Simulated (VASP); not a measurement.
VASP runs on BaO (rock salt) share one base input (PBE GGA, plane waves, VASP's PBE PAW potentials (set 64)) and change the settings named in each case.

### POSCAR
```
BaO
1
    0.0000000000     2.7700000000     2.7700000000
    2.7700000000     0.0000000000     2.7700000000
    2.7700000000     2.7700000000     0.0000000000
Ba O
1 1
Direct
  0.0000000000   0.0000000000   0.0000000000
  0.5000000000   0.5000000000   0.5000000000
```

**KPOINTS**
```
Automatic mesh
0
Gamma
8 8 8
0 0 0
```

INCAR:
```
! general
SYSTEM  = BaO
PREC    = Accurate
ENCUT   = 520
LREAL   = F
LASPH   = T

! electronic loop
EDIFF   = 1E-6
NELM    = 100
ALGO    = Normal
LMAXMIX = 4

! smearing
ISMEAR  = 0
SIGMA   = 0.05

! functional
GGA     = PE

! ions
ISIF    = 2

! output
LWAVE   = F
LCHARG  = F
```

POTCAR, in this order: Ba_sv O (PBE.64 set). Program: vasp_std.

```csv
change,E(σ→0) (eV/atom),pressure (GPa),gap on the mesh (eV),−TS (eV)
base run,-5.8965,3.00,1.98,0.0000
"ISMEAR = 1, SIGMA = 0.5",___,___,1.98,___
"ISMEAR = -1, SIGMA = 0.01",-5.8965,3.00,1.98,0.0000
"ISMEAR = 1, SIGMA = 0.2",-5.8969,2.89,0.00,0.0085
ISMEAR = 2,-5.8965,3.00,1.98,0.0000
SIGMA = 0.3,-5.8965,3.00,1.98,0.0000
SIGMA = 0.1,-5.8965,3.00,1.98,0.0000
"ISMEAR = -5, SIGMA removed",-5.8965,3.00,1.98,0.0000
"ISMEAR = -4, SIGMA removed",-5.8965,3.00,1.98,0.0000
```

Task: Complete the blanks.

Result: 
- ISMEAR = 1, SIGMA = 0.5, E(σ→0) (eV/atom): -5.8921
- ISMEAR = 1, SIGMA = 0.5, pressure (GPa): 2.65
- ISMEAR = 1, SIGMA = 0.5, −TS (eV): 0.0515

Unless said otherwise, spin-orbit coupling is left out, though it shifts the bands of the heavy elements here.

Left out are runs that ran out of time, are held back, or changed the cell or the kind of run, fixed moments of cells without a moment, rows past the twelfth, gaps on odd meshes, pressures of charged cells and columns that move by less than the noise.

The compound is BaO in the rock salt structure. The cell was not relaxed at this level. The gap of 0.00 eV at ISMEAR = 1, SIGMA = 0.2 is an artefact: Methfessel-Paxton occupations aren't monotonic, and the Fermi level landed in a band instead of the gap. BaO stays an insulator.
